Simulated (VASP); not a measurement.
A cell of CsBr (CsCl type) near equilibrium:

```
CELL_PARAMETERS angstrom
      4.24817     0.00000     0.00000
      0.00000     4.24817     0.00000
      0.00000     0.00000     4.24817
ATOMIC_POSITIONS crystal
  Cs 0.00000 0.00000 0.00000
  Br 0.50000 0.50000 0.50000
```

These are PBEsol GGA, VASP's PBE PAW potentials (set 64) (plane waves; VASP) values and carry that method's errors.

Unless said otherwise, spin-orbit coupling is left out, though it shifts the bands of the heavy elements here.

```
run               ΔE (meV/atom)    σxx    σyy    σzz  largest shear component, with its sign (GPa)  largest force (eV/Å)  gap (eV)
----------------  -------------  -----  -----  -----  --------------------------------------------  --------------------  --------
as it is                    0.0  -0.01  -0.01  -0.01                                          0.00                 0.000      4.42
after one change            0.9   0.12   0.47   0.12                                          0.00                 0.000      4.43
```
Stress is in GPa, positive when the cell is compressed; gaps are those on the k-mesh, and 0.00 means metallic.

### Question
Which change was made?
A) uniaxial strain of -4.0 % along y
B) biaxial strain of -4.0 % in the xy plane
C) uniaxial strain of -1.5 % along y

### Answer
C, uniaxial strain of -1.5 % along y

The compound is CsBr in the CsCl type structure.
